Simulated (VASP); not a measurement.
Input:

```xyz
2
Lattice="3.0614 0.0000 0.0000 0.0000 3.0614 0.0000 0.0000 0.0000 3.7748" Properties=species:S:1:pos:R:3 pbc="T T T"
Hg     0.0000     0.0000     0.0000
Pd     1.5307     1.5307     1.8874
```

Level of theory: PBE GGA, VASP's PBE PAW potentials (set 64) (plane waves; VASP). Numerical set-up: 400 eV cut-off, 11×11×9 Γ-centred mesh, first-order Methfessel-Paxton smearing of 0.10 eV, potentials Hg Pd.

Q: Predict the energy per atom (σ→0), pressure.

A: 
```yaml
energy per atom (σ→0): -2.851 eV/atom
pressure: 2.71 GPa
```

The absolute energy has meaning only against runs of the same code, potentials and settings.

The structure comes from a computed database's HgPd entry (P4/mmm); how it stands against other phases isn't given here. The cell was not relaxed at this level.
